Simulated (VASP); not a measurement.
# SrCa3 (Pm-3m) in VASP: single point with r2SCAN

Aim: the single point of SrCa3 with r2SCAN.

Everything below comes from runs of VASP 6.6.1. Logs are shortened: lines on timing, memory, paths and dates and some standing lists are left out, and cuts for length are marked.

**1. The cell of the first run**

The structure is cubic, space group Pm-3m (No. 221). The conventional cell has a = 5.717 Å, b = 5.717 Å, c = 5.717 Å, α = 90.00°, β = 90.00°, γ = 90.00°. Within 5.3 Å of Ca (site symmetry 4/mmm) lie 8 Ca at 4.04 Å and 4 Sr at 4.04 Å. Within 5.3 Å of Sr (site symmetry m-3m) lie 12 Ca at 4.04 Å.

**2. Single point, r2SCAN**

POSCAR

```
SrCa3
1.0
    5.7172747096      0.0000000000      0.0000000000
    0.0000000000      5.7172747096      0.0000000000
    0.0000000000      0.0000000000      5.7172747096
Ca Sr
3 1
Direct
    0.0000000000      0.0000000000      0.0000000000
    0.0000000000      0.5000000000      0.5000000000
    0.5000000000      0.0000000000      0.5000000000
    0.5000000000      0.5000000000      0.0000000000
```

INCAR.step1

```
ALGO = Normal
EDIFF = 1E-4
ENCUT = 520
GGA = PE
ISMEAR = 0
LASPH = True
LCHARG = False
LREAL = False
LWAVE = True
NBANDS = 28
NELM = 100
PREC = Accurate
SIGMA = 0.1
```

INCAR.step2

```
ALGO = Normal
EDIFF = 1E-7
ENCUT = 520
ISIF = 2
ISMEAR = 0
ISTART = 1
LASPH = True
LCHARG = False
LMIXTAU = True
LREAL = False
LWAVE = False
METAGGA = R2SCAN
NBANDS = 28
NELM = 100
PREC = Accurate
SIGMA = 0.1
```

KPOINTS

```
k-points
0
Gamma
  4 4 4
```

Potentials or basis: VASP PAW PBE potentials, release 64 (Ca_sv, Sr_sv).

On the command line:

```
$ cat potpaw_PBE.64/Ca_sv/POTCAR potpaw_PBE.64/Sr_sv/POTCAR > POTCAR
$ cp INCAR.step1 INCAR
$ mpirun -np 1 vasp_std > vasp.out
$ cp INCAR.step2 INCAR
$ mpirun -np 1 vasp_std > vasp.out
```

OUTCAR:

```text
EDIFF = 1E-7
   ENCUT = 520
   ISIF = 2
   ISMEAR = 0
   ISTART = 1
   LASPH = True
   LREAL = False
   METAGGA = R2SCAN
   NELM = 100
   PREC = Accurate

 ion  position               nearest neighbor table
   1  0.000  0.000  0.000-   4 4.04   4 4.04   4 4.04   4 4.04
   2  0.000  0.500  0.500-   4 4.04   4 4.04   4 4.04   4 4.04
   3  0.500  0.000  0.500-   4 4.04   4 4.04   4 4.04   4 4.04
   4  0.500  0.500  0.000-   1 4.04   2 4.04   3 4.04   2 4.04   3 4.04   1 4.04   3 4.04   3 4.04
                             1 4.04   2 4.04   2 4.04   1 4.04

  LATTYP: Found a simple cubic cell.
 ALAT       =     5.7172747096

  Lattice vectors:

 A1 = (   5.7172747096,   0.0000000000,   0.0000000000)
 A2 = (   0.0000000000,   5.7172747096,   0.0000000000)
 A3 = (   0.0000000000,   0.0000000000,   5.7172747096)

Analysis of symmetry for initial positions (statically):
=====================================================================
 Subroutine PRICEL returns:
 Original cell was already a primitive cell.

 Routine SETGRP: Setting up the symmetry group for a
 simple cubic supercell.

 Subroutine GETGRP returns: Found 48 space group operations
 (whereof 16 operations were pure point group operations)
 out of a pool of 48 trial point group operations.

The static configuration has the point symmetry D_4h.
 The point group associated with its full space group is O_h .

Analysis of symmetry for dynamics (positions and initial velocities):
=====================================================================
 Subroutine PRICEL returns:
 Original cell was already a primitive cell.

 Routine SETGRP: Setting up the symmetry group for a
 simple cubic supercell.

 Subroutine GETGRP returns: Found 48 space group operations
 (whereof 16 operations were pure point group operations)
 out of a pool of 48 trial point group operations.

The dynamic configuration has the point symmetry D_4h.
 The point group associated with its full space group is O_h .

 Subroutine INISYM returns: Found 48 space group operations
 (whereof 16 operations are pure point group operations),
 and found     1 'primitive' translations

----------------------------------------------------------------------------------------

                                     Primitive cell

  volume of cell :     186.8819

  direct lattice vectors                    reciprocal lattice vectors
     5.717274710  0.000000000  0.000000000     0.174908510  0.000000000  0.000000000
     0.000000000  5.717274710  0.000000000     0.000000000  0.174908510  0.000000000
     0.000000000  0.000000000  5.717274710     0.000000000  0.000000000  0.174908510

  length of vectors
     5.717274710  5.717274710  5.717274710     0.174908510  0.174908510  0.174908510

  position of ions in fractional coordinates (direct lattice)
     0.000000000  0.000000000  0.000000000
     0.000000000  0.500000000  0.500000000
     0.500000000  0.000000000  0.500000000
     0.500000000  0.500000000  0.000000000

  ion indices of the primitive-cell ions
   primitive index   ion index
                 1           1
                 2           2
                 3           3
                 4           4

----------------------------------------------------------------------------------------

 KPOINTS: k-points

Automatic generation of k-mesh.
 Grid dimensions read from file:
 generate k-points for:    4    4    4

 Generating k-lattice:

  Cartesian coordinates                     Fractional coordinates (reciprocal lattice)
     0.043727127  0.000000000  0.000000000     0.250000000  0.000000000  0.000000000
     0.000000000  0.043727127  0.000000000     0.000000000  0.250000000  0.000000000
     0.000000000  0.000000000  0.043727127     0.000000000  0.000000000  0.250000000

  Length of vectors
     0.043727127  0.043727127  0.043727127

  Shift w.r.t. Gamma in fractional coordinates (k-lattice)
     0.000000000  0.000000000  0.000000000

 Subroutine IBZKPT returns following result:
 ===========================================

 Found     10 irreducible k-points:

 Following reciprocal coordinates:
            Coordinates               Weight
  0.000000  0.000000  0.000000      1.000000
  0.250000  0.000000  0.000000      6.000000
  0.500000  0.000000  0.000000      3.000000
  0.250000  0.250000  0.000000     12.000000
  0.500000  0.250000  0.000000     12.000000
  0.500000  0.500000  0.000000      3.000000
  0.250000  0.250000  0.250000      8.000000
  0.500000  0.250000  0.250000     12.000000
  0.500000  0.500000  0.250000      6.000000
  0.500000  0.500000  0.500000      1.000000
   k-points           NKPTS =     10   k-points in BZ     NKDIM =     10   number of bands    NBANDS=     28
   number of dos      NEDOS =    301   number of ions     NIONS =      4
   total plane-waves  NPLWV = 110592
   dimension x,y,z NGX =    48 NGY =   48 NGZ =   48
   dimension x,y,z NGXF=    96 NGYF=   96 NGZF=   96
   ions per type =               3   1
   NGX,Y,Z   is equivalent  to a cutoff of  13.96, 13.96, 13.96 a.u.
   NGXF,Y,Z  is equivalent  to a cutoff of  27.91, 27.91, 27.91 a.u.
 SYSTEM =  unknown system
   PREC   = accura    normal or accurate (medium, high low for compatibility)
   ISTART =      1    job   : 0-new  1-cont  2-samecut
   ICHARG =      0    charge: 1-file 2-atom 10-const
   ISPIN  =      1    spin polarized calculation?
   LNONCOLLINEAR =      F non collinear calculations
   LSORBIT =      F    spin-orbit coupling
   LASPH  =      T    aspherical Exc in radial PAW
   ENCUT  =  520.0 eV  38.22 Ry    6.18 a.u.  10.63 10.63 10.63*2*pi/ulx,y,z
   NELM   =    100;   NELMIN=  2; NELMDL=  0     # of ELM steps
   EDIFF  = 0.1E-06   stopping-criterion for ELM
   LREAL  =      F    real-space projection
   EDIFFG = 0.1E-05   stopping-criterion for IOM
   NSW    =      0    number of steps for IOM
   IBRION =     -1    ionic relax: 0-MD 1-quasi-New 2-CG
   NFREE  =      0    steps in history (QN), initial steepest desc. (CG)
   ISIF   =      2    stress and relaxation
   ISYM   =      2    0-nonsym 1-usesym 2-fastsym
   POTIM  = 0.5000    time-step for ionic-motion
   TEBEG  =    0.0;   TEEND  =   0.0 temperature during run
   PSTRESS=    0.0 pullay stress
   NELECT =      40.0000    total number of electrons
   NUPDOWN=      -1.0000    fix difference up-down
   EMIN   =  10.00;   EMAX   =-10.00  energy-range for DOS
   EFERMI =   0.00;   METHOD = LEGACY
   ISMEAR =     0;   SIGMA  =   0.10  broadening in eV -4-tet -1-fermi 0-gaus
   EFERMI_NEDOS =   21; number of points for ismear=-14 and -15
   IALGO  =     38    algorithm
   IMIX   =      4    mixing-type and parameters
     AMIX     =   0.40;   BMIX     =  1.00
     AMIX_MAG =   1.60;   BMIX_MAG =  1.00
  volume/ion in A,a.u.               =      46.72       315.29
  Fermi-wavevector in a.u.,A,eV,Ry     =   0.979277  1.850566 13.047775  0.958984
  Thomas-Fermi vector in A             =   2.110118
   LORBIT       =      0    0 simple, 1 ext, 2 COOP (PROOUT), +10 PAW based schemes
   METAGGA = R2SCAN    functional components
   LHFCALC =     F    Hartree Fock is set to
   AEXX    =    0.0000 exact exchange contribution
   IVDW    =     0    specifies the selected vdW correction
   LEPSILON=     F    determine dielectric tensor
   LRPA    =     F    only Hartree local field effects (RPA)
 non-spin polarized calculation
 Gauss-broadening in eV      SIGMA  =   0.10
  energy-cutoff  :      520.00
  volume of cell :      186.88
 maximum number of plane-waves:      5056
 NGX is ok and might be reduce to    48
   NGX = 21   NGY = 21   NGZ = 21

 number of electron      39.9999994 magnetization

 Free energy of the ion-electron system (eV)
  ---------------------------------------------------
  ext. energy  EPLUGINS =         0.00000000
  ---------------------------------------------------
  free energy    TOTEN  =       -36.17312438 eV

  energy without entropy =      -36.14294134  energy(sigma->0) =      -36.15803286

 E-fermi :   1.6889     XC(G=0):  -8.0056

 val. band max:        1.6576863749   @ k =   0.5000   0.2500   0.2500
 cond. band min:       1.7082116875   @ k =   0.2500   0.0000   0.0000
 fundamental gap:      0.0505253126
 Fermi energy:         1.6888732189

 k-point     1 :       0.0000    0.0000    0.0000
  band No.  band energies     occupation
      1     -42.2388      2.00000
      2     -42.2298      2.00000
      3     -42.2298      2.00000
      4     -35.9347      2.00000
      5     -22.3621      2.00000
      6     -22.3621      2.00000
[... 20 lines left out ...]
     27       4.3738      0.00000
     28       4.3738      0.00000

 k-point     2 :       0.2500    0.0000    0.0000
  band No.  band energies     occupation
      1     -42.2377      2.00000
      2     -42.2310      2.00000
      3     -42.2298      2.00000
      4     -35.9347      2.00000
      5     -22.3564      2.00000
      6     -22.3564      2.00000
[... 20 lines left out ...]
     27       3.9937      0.00000
     28       4.5103      0.00000

 k-point     3 :       0.5000    0.0000    0.0000
  band No.  band energies     occupation
      1     -42.2358      2.00000
      2     -42.2328      2.00000
      3     -42.2298      2.00000
      4     -35.9347      2.00000
      5     -22.3488      2.00000
      6     -22.3488      2.00000
[... 20 lines left out ...]
     27       4.1194      0.00000
     28       4.2518      0.00000

 k-point     4 :       0.2500    0.2500    0.0000
  band No.  band energies     occupation
      1     -42.2366      2.00000
      2     -42.2313      2.00000
      3     -42.2305      2.00000
      4     -35.9347      2.00000
      5     -22.3588      2.00000
      6     -22.3505      2.00000
[... 144 lines left out ...]
     27       4.0329      0.00000
     28       4.1480      0.00000

 k-point     9 :       0.5000    0.5000    0.2500
  band No.  band energies     occupation
      1     -42.2328      2.00000
      2     -42.2328      2.00000
      3     -42.2328      2.00000
      4     -35.9346      2.00000
      5     -22.3698      2.00000
      6     -22.3577      2.00000
[... 20 lines left out ...]
     27       3.9399      0.00000
     28       4.0219      0.00000

 k-point    10 :       0.5000    0.5000    0.5000
  band No.  band energies     occupation
      1     -42.2328      2.00000
      2     -42.2328      2.00000
      3     -42.2328      2.00000
      4     -35.9346      2.00000
      5     -22.3809      2.00000
      6     -22.3580      2.00000
[... 20 lines left out ...]
     27       4.1480      0.00000
     28       4.2618      0.00000

------------------------ aborting loop because EDIFF is reached ----------------------------------------

  FORCE on cell =-STRESS in cart. coord.  units (eV):
  Direction    XX          YY          ZZ          XY          YZ          ZX
  --------------------------------------------------------------------------------------
  -------------------------------------------------------------------------------------
  Total        0.0839730      0.0839730      0.0839730     -0.0000000      0.0000000     -0.0000000
  in kB        0.7199177      0.7199177      0.7199177     -0.0000000      0.0000000     -0.0000000
  external PRESSURE =       0.7199177 kB  Pullay stress =       0.0000000 kB

 VOLUME and BASIS-vectors are now :
 -----------------------------------------------------------------------------
  energy-cutoff  :      520.00
  volume of cell :      186.88
      direct lattice vectors                 reciprocal lattice vectors
     5.717274710  0.000000000  0.000000000     0.174908510  0.000000000  0.000000000
     0.000000000  5.717274710  0.000000000     0.000000000  0.174908510  0.000000000
     0.000000000  0.000000000  5.717274710     0.000000000  0.000000000  0.174908510

 POSITION                                       TOTAL-FORCE (eV/Angst)
 -----------------------------------------------------------------------------------
      0.00000      0.00000      0.00000         0.000000      0.000000      0.000000
      0.00000      2.85864      2.85864         0.000000      0.000000      0.000000
      2.85864      0.00000      2.85864         0.000000      0.000000      0.000000
      2.85864      2.85864      0.00000         0.000000      0.000000      0.000000
 -----------------------------------------------------------------------------------
    total drift:                                0.000000      0.000000     -0.000000

  FREE ENERGIE OF THE ION-ELECTRON SYSTEM (eV)
  ---------------------------------------------------
  free  energy   TOTEN  =       -36.1731243772 eV

  energy  without entropy=      -36.1429413391  energy(sigma->0) =      -36.15803286
```

Run time: 4 min. Hardware: 1 thread of Intel Xeon Platinum 8259CL at 2.50GHz (Skylake/Cascade Lake), shared host; peak memory 0.38 GiB.

What came out:

```yaml
Free_energy: -36.1731 eV
Pressure: 0.1 GPa
Band_gap_on_the_k_mesh: zero (bands 20 and 21 overlap by 0.76 eV)
```

Caveat: the PAW data sets were made with another functional, which shifts forces and pressure a little.

The gap in the log of VASP goes by the Fermi energy; the results here count the filled bands.